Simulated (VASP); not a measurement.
These are PBE GGA, VASP's PBE PAW potentials (set 64) (plane waves; VASP) values and carry that method's errors.

A VASP calculation is set up with these files.

**INCAR**
```
SYSTEM = Ge(111) with 4 Br
PREC = Normal
ENCUT = 450
EDIFF = 1E-5
NELM = 100
ALGO = Normal
LREAL = Auto
LASPH = .TRUE.
ISMEAR = 0
SIGMA = 0.05
GGA = PE
LMAXMIX = 4
LWAVE = .TRUE.
LCHARG = .FALSE.
NELMIN = 4
LDIPOL = .TRUE.
IDIPOL = 3
DIPOL = 0.5 0.5 0.5
SYMPREC = 1E-4
IBRION = 2
ISIF = 2
NSW = 70
EDIFFG = -0.03
```

### POSCAR
```
Ge(111) with 4 Br
1.0
  8.1458700000   0.0000000000   0.0000000000
 -4.0729350000   7.0545300000   0.0000000000
  0.0000000000   0.0000000000  29.7179970000
Ge H Br
32 4 4
Cartesian
  0.0000000000   0.0000000000   9.0800070854
  0.0000040729   2.3515076485   9.9113977695
  0.0000040729   2.3515076485  12.4055401037
  2.0364634271   1.1757573515  13.2369307877
  2.0364634271   1.1757573515  15.7310731220
  0.0000000000   0.0000000000  16.5624638060
  0.0000000000   0.0000000000  19.0566061403
  0.0000040729   2.3515076485  19.8879968243
 -2.0364675000   3.5272650000   9.0800070854
 -2.0364634271   5.8787726485   9.9113977695
 -2.0364634271   5.8787726485  12.4055401037
 -0.0000040729   4.7030223515  13.2369307877
 -0.0000040729   4.7030223515  15.7310731220
 -2.0364675000   3.5272650000  16.5624638060
 -2.0364675000   3.5272650000  19.0566061403
 -2.0364634271   5.8787726485  19.8879968243
  4.0729350000   0.0000000000   9.0800070854
  4.0729390729   2.3515076485   9.9113977695
  4.0729390729   2.3515076485  12.4055401037
  6.1093984271   1.1757573515  13.2369307877
  6.1093984271   1.1757573515  15.7310731220
  4.0729350000   0.0000000000  16.5624638060
  4.0729350000   0.0000000000  19.0566061403
  4.0729390729   2.3515076485  19.8879968243
  2.0364675000   3.5272650000   9.0800070854
  2.0364715729   5.8787726485   9.9113977695
  2.0364715729   5.8787726485  12.4055401037
  4.0729309271   4.7030223515  13.2369307877
  4.0729309271   4.7030223515  15.7310731220
  2.0364675000   3.5272650000  16.5624638060
  2.0364675000   3.5272650000  19.0566061403
  2.0364715729   5.8787726485  19.8879968243
  0.0000000000   0.0000000000   7.4999903389
 -2.0364675000   3.5272650000   7.4999903389
  4.0729350000   0.0000000000   7.4999903389
  2.0364675000   3.5272650000   7.4999903389
 -2.0364634271   5.8787726485  22.2180066611
  0.0000040729   2.3515076485  22.2180066611
  2.0364715729   5.8787726485  22.2180066611
  4.0729390729   2.3515076485  22.2180066611
```

KPOINTS:
```
Automatic
0
G
 4 4 1
0 0 0
```

POTCAR, in this order: Ge H Br (PBE.64 set). Program: vasp_std.

**Question.** What will the output report for the number of irreducible k-points (NKPTS), largest plane-wave count, number of space-group operations, FFT grid (NGX, NGY, NGZ)?

**Answer.** 
| Item | Result |
|---|---|
| number of irreducible k-points (NKPTS) | 4 |
| largest plane-wave count | 37054 |
| number of space-group operations | 6 |
| FFT grid (NGX, NGY, NGZ) | 42 × 42 × 160 |

The cell is a thin slab with vacuum, built from Ge (diamond).
